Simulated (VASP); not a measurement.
A convergence study with VASP on GaSb (zinc blende): one setting is varied, all else stays as given below, so the limit is that of these other settings.

```
GaSb
1.0
    0.00000     3.05000     3.05000
    3.05000     0.00000     3.05000
    3.05000     3.05000     0.00000
Ga Sb
1 1
Direct
  0.00000   0.00000   0.00000
  0.25000   0.25000   0.25000
```

All values below come from PBE GGA, VASP's PBE PAW potentials (set 64) (plane waves; VASP). The tightest run used: 550 eV cut-off, 16×16×16 Γ-centred mesh, tetrahedra with Blöchl corrections, potentials Ga_d Sb.

Gaps are read on the run's mesh, which can miss a band edge.

| setting | E (eV/atom) | pressure (GPa) | gap on the mesh (eV) | irreducible k-points |
|---|---|---|---|---|
| 3×3×3 mesh | -3.3674 | 3.85 | 0.084 | 4 |
| 4×4×4 mesh | -3.5731 | 3.09 | 0.092 | 8 |
| 5×5×5 mesh | -3.6347 | 2.90 | 0.095 | 10 |

Problem. These are the cheaper rows. Estimate the results at 16×16×16 mesh, and how far the last row shown lies from them.

Solution. 
```csv
quantity,tightest run,last row shown is off by
E (eV/atom),-3.6725,0.0378
pressure (GPa),2.91,-0.01
gap on the mesh (eV),0.100,-0.005
```

The compound is GaSb in the zinc blende structure. The cell was not relaxed at this level.
